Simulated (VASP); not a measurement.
Output of a VASP run:

OUTCAR:
```
 ion  position               nearest neighbor table
   1  0.000  0.000  0.000-   2 2.28   2 2.28   2 2.28   2 2.28   2 2.28   2 2.28
   2  0.500  0.500  0.500-   1 2.28   1 2.28   1 2.28   1 2.28   1 2.28   1 2.28
  LATTYP: Found a face centered cubic cell.
 ALAT       =     4.5664136940
 Subroutine PRICEL returns:
 Original cell was already a primitive cell.
 Subroutine GETGRP returns: Found 48 space group operations
The static configuration has the point symmetry O_h .
The dynamic configuration has the point symmetry O_h .
 Subroutine INISYM returns: Found 48 space group operations
 Subroutine IBZKPT returns following result:
 Found    104 irreducible k-points:

 Following reciprocal coordinates:
            Coordinates               Weight
  0.000000  0.000000  0.000000      1.000000
  0.071429  0.000000  0.000000      8.000000
  0.142857  0.000000  0.000000      8.000000
  0.214286  0.000000  0.000000      8.000000
  0.285714  0.000000  0.000000      8.000000
  0.357143  0.000000  0.000000      8.000000
  0.428571  0.000000  0.000000      8.000000
  0.500000  0.000000  0.000000      4.000000
  0.071429  0.071429  0.000000      6.000000
  0.142857  0.071429  0.000000     24.000000
  0.214286  0.071429  0.000000     24.000000
  0.285714  0.071429  0.000000     24.000000
  0.357143  0.071429  0.000000     24.000000
  0.428571  0.071429  0.000000     24.000000
  0.500000  0.071429  0.000000     24.000000
 -0.428571  0.071429  0.000000     24.000000
 -0.357143  0.071429  0.000000     24.000000
 -0.285714  0.071429  0.000000     24.000000
 -0.214286  0.071429  0.000000     24.000000
 -0.142857  0.071429  0.000000     24.000000
 -0.071429  0.071429  0.000000     12.000000
  0.142857  0.142857  0.000000      6.000000
  0.214286  0.142857  0.000000     24.000000
  0.285714  0.142857  0.000000     24.000000
  0.357143  0.142857  0.000000     24.000000
  0.428571  0.142857  0.000000     24.000000
  0.500000  0.142857  0.000000     24.000000
 -0.428571  0.142857  0.000000     24.000000
 -0.357143  0.142857  0.000000     24.000000
 -0.285714  0.142857  0.000000     24.000000
 -0.214286  0.142857  0.000000     24.000000
 -0.142857  0.142857  0.000000     12.000000
  0.214286  0.214286  0.000000      6.000000
  0.285714  0.214286  0.000000     24.000000
  0.357143  0.214286  0.000000     24.000000
  0.428571  0.214286  0.000000     24.000000
  0.500000  0.214286  0.000000     24.000000
 -0.428571  0.214286  0.000000     24.000000
 -0.357143  0.214286  0.000000     24.000000
 -0.285714  0.214286  0.000000     24.000000
   k-points           NKPTS =    104   k-points in BZ     NKDIM =    104   number of bands    NBANDS=     11
   number of dos      NEDOS =    301   number of ions     NIONS =      2
   total plane-waves  NPLWV =  13824
   dimension x,y,z NGX =    24 NGY =   24 NGZ =   24
   dimension x,y,z NGXF=    48 NGYF=   48 NGZF=   48
   ions per type =               1   1
   PREC   = accura    normal or accurate (medium, high low for compatibility)
   ISTART =      0    job   : 0-new  1-cont  2-samecut
   ICHARG =      2    charge: 1-file 2-atom 10-const
   ISPIN  =      1    spin polarized calculation?
   LNONCOLLINEAR =      F non collinear calculations
   LSORBIT =      F    spin-orbit coupling
   INIWAV =      1    electr: 0-lowe 1-rand  2-diag
   ENCUT  =  520.0 eV  38.22 Ry    6.18 a.u.   6.00  6.00  6.00*2*pi/ulx,y,z
   NELM   =    100;   NELMIN=  2; NELMDL= -5     # of ELM steps
   EDIFF  = 0.1E-06   stopping-criterion for ELM
   LREAL  =      F    real-space projection
   NLSPLINE    = F    spline interpolate recip. space projectors
   LMAXMIX     =    6 max onsite mixed and CHGCAR
   VOSKOWN=      0    Vosko Wilk Nusair interpolation
   EDIFFG = 0.1E-05   stopping-criterion for IOM
   NSW    =      0    number of steps for IOM
   NBLOCK =      1;   KBLOCK =      1    inner block; outer block
   IBRION =     -1    ionic relax: 0-MD 1-quasi-New 2-CG
...
```

File OSZICAR:
```
       N       E                     dE             d eps       ncg     rms          rms(c)
DAV:   1     0.789430088240E+02    0.78943E+02   -0.82976E+03  2288   0.132E+03
DAV:   2    -0.222929670454E+02   -0.10124E+03   -0.97255E+02  2595   0.317E+02
DAV:   3    -0.255913168007E+02   -0.32983E+01   -0.32494E+01  2906   0.517E+01
DAV:   4    -0.256405763871E+02   -0.49260E-01   -0.48932E-01  2717   0.595E+00
DAV:   5    -0.256415548908E+02   -0.97850E-03   -0.96970E-03  3021   0.631E-01    0.219E+01
DAV:   6    -0.222319732937E+02    0.34096E+01   -0.17716E+01  2514   0.319E+01    0.811E+00
DAV:   7    -0.221516835533E+02    0.80290E-01   -0.43668E-01  2617   0.553E+00    0.516E+00
DAV:   8    -0.221258863546E+02    0.25797E-01   -0.95418E-02  2465   0.301E+00    0.451E-01
DAV:   9    -0.221243573614E+02    0.15290E-02   -0.14189E-02  2622   0.778E-01    0.242E-01
DAV:  10    -0.221240374067E+02    0.31995E-03   -0.22688E-03  2641   0.404E-01    0.327E-02
DAV:  11    -0.221240202564E+02    0.17150E-04   -0.88866E-05  2738   0.985E-02    0.188E-02
DAV:  12    -0.221240185135E+02    0.17429E-05   -0.69680E-06  2798   0.274E-02    0.799E-03
DAV:  13    -0.221240182104E+02    0.30304E-06   -0.38086E-07  2522   0.743E-03    0.649E-04
DAV:  14    -0.221240181988E+02    0.11574E-07   -0.22146E-08  1279   0.127E-03
   1 F= -.22124018E+02 E0= -.22123809E+02  d E =-.627567E-03
```

File OUTCAR:
```
------------------------ aborting loop because EDIFF is reached ----------------------------------------
  FORCE on cell =-STRESS in cart. coord.  units (eV):
  Direction    XX          YY          ZZ          XY          YZ          ZX
  --------------------------------------------------------------------------------------
  Total       -2.4774904     -2.4774904     -2.4774904      0.0000000     -0.0000000      0.0000000
  in kB     -166.7465249   -166.7465249   -166.7465249      0.0000000     -0.0000000      0.0000000
  external PRESSURE =    -166.7465249 kB  Pullay stress =       0.0000000 kB
  volume of cell :       23.80
      direct lattice vectors                 reciprocal lattice vectors
     0.000000000  2.283206847  2.283206847    -0.218990233  0.218990233  0.218990233
     2.283206847  0.000000000  2.283206847     0.218990233 -0.218990233  0.218990233
     2.283206847  2.283206847  0.000000000     0.218990233  0.218990233 -0.218990233
  FREE ENERGIE OF THE ION-ELECTRON SYSTEM (eV)
  ---------------------------------------------------
  free  energy   TOTEN  =       -22.1240181988 eV

  energy  without entropy=      -22.1233906316  energy(sigma->0) =      -22.12380901
```
(Selected blocks of OUTCAR.)

**POSCAR**
```
TaC
1
    0.0000000000     2.2832068470     2.2832068470
    2.2832068470     0.0000000000     2.2832068470
    2.2832068470     2.2832068470     0.0000000000
Ta C
1 1
Direct
  0.0000000000   0.0000000000   0.0000000000
  0.5000000000   0.5000000000   0.5000000000
```

**Question.** Reconstruct the remaining input files.

**Answer.** One answer among several that fit: the input of the run itself, PBE GGA, plane waves, VASP's PBE PAW potentials (set 64).

File KPOINTS:
```
Automatic mesh
0
Gamma
14 14 14
0 0 0
```

INCAR:
```
SYSTEM = TaC
PREC = Accurate; ENCUT = 520; LREAL = F
LASPH = T
EDIFF = 1E-7; NELM = 100; ALGO = Normal
LMAXMIX = 6
ISMEAR = 1; SIGMA = 0.1
GGA = PE
ISIF = 2
LWAVE = F; LCHARG = F
```

POTCAR, in this order: Ta_pv C (PBE.64 set). Program: vasp_std.

The compound is TaC in the rock salt structure. This cell is one point of a volume scan, at 1.06 of the reference volume. The electron count is odd and the run is not spin-polarised, which forces a metal.
